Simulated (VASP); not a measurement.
Calculation: LDA (Ceperley-Alder, Perdew-Zunger), VASP's LDA PAW potentials (set 64) (plane waves; VASP).

A VASP calculation is set up with these files.

**KPOINTS_OPT**
```
k-points along high-symmetry lines
6
Line-mode
Reciprocal
  0.000000   0.000000   0.000000 ! GAMMA
  0.500000   0.000000   0.000000 ! M

  0.500000   0.000000   0.000000 ! M
  0.333333   0.333333   0.000000 ! K

  0.333333   0.333333   0.000000 ! K
  0.000000   0.000000   0.000000 ! GAMMA

  0.000000   0.000000   0.000000 ! GAMMA
  0.000000   0.000000   0.500000 ! A

  0.000000   0.000000   0.500000 ! A
  0.500000   0.000000   0.500000 ! L

  0.500000   0.000000   0.500000 ! L
  0.333333   0.333333   0.500000 ! H

  0.333333   0.333333   0.500000 ! H
  0.000000   0.000000   0.500000 ! A

  0.500000   0.000000   0.500000 ! L
  0.500000   0.000000   0.000000 ! M

  0.333333   0.333333   0.500000 ! H
  0.333333   0.333333   0.000000 ! K
```

### POSCAR
```
MoN
2.8625680
  1.0000000000   0.0000000000   0.0000000000
 -0.5000000000   0.8660251914   0.0000000000
  0.0000000000   0.0000000000   4.0001257612
Mo N
4 4
Cart
  0.0000000000   0.0000000000   1.0000314403
  0.0000000000   0.0000000000   3.0000943209
  0.0000000000   0.0000000000   2.0000628806
  0.0000000000   0.0000000000   0.0000000000
 -0.0000005000   0.5773504163   1.4794465128
  0.5000005000   0.2886747751   2.5206792484
  0.5000005000   0.2886747751   3.4795093934
 -0.0000005000   0.5773504163   0.5206163678
```

**INCAR**
```
ALGO = Normal
EDIFF = 1E-6
ENCUT = 400
ISIF = 2
ISMEAR = -1
LASPH = T
LCHARG = F
LMAXMIX = 4
LREAL = F
LWAVE = F
NELM = 100
PREC = Accurate
SIGMA = 0.1
SYSTEM = MoN
```

File KPOINTS:
```
K-points
0
gamma
 9 9 2
```

POTCAR, in this order: Mo_sv N (LDA.64 set). Program: vasp_std.

At this cut-off the stress carries a Pulay error, which pulls relaxed volumes low.

Question: Predict the energy per atom (σ→0), pressure, band gap (over mesh and band path).

Answer: 
```yaml
energy per atom (σ→0): -11.245 eV/atom
band gap (over mesh and band path): none (metal, semimetal or under 0.01 eV)
pressure: -20.83 GPa
```

**OSZICAR**
```
...
DAV:  12    -0.900274703382E+02    0.19587E-04   -0.36061E-04  2652   0.125E-01    0.498E-02
DAV:  13    -0.900274619998E+02    0.83384E-05   -0.11633E-04  2750   0.478E-02    0.141E-02
DAV:  14    -0.900274598239E+02    0.21758E-05   -0.92340E-06  2323   0.148E-02    0.403E-03
DAV:  15    -0.900274598246E+02   -0.69122E-09   -0.60082E-07  1426   0.347E-03
   1 F= -.90027460E+02 E0= -.89962475E+02  d E =-.129969E+00
       N       E                     dE             ncg
       N       E                     dE             ncg
       N       E                     dE             ncg
```

The structure comes from a computed database's MoN entry; how it stands against other phases isn't given here. The cell was not relaxed at this level.
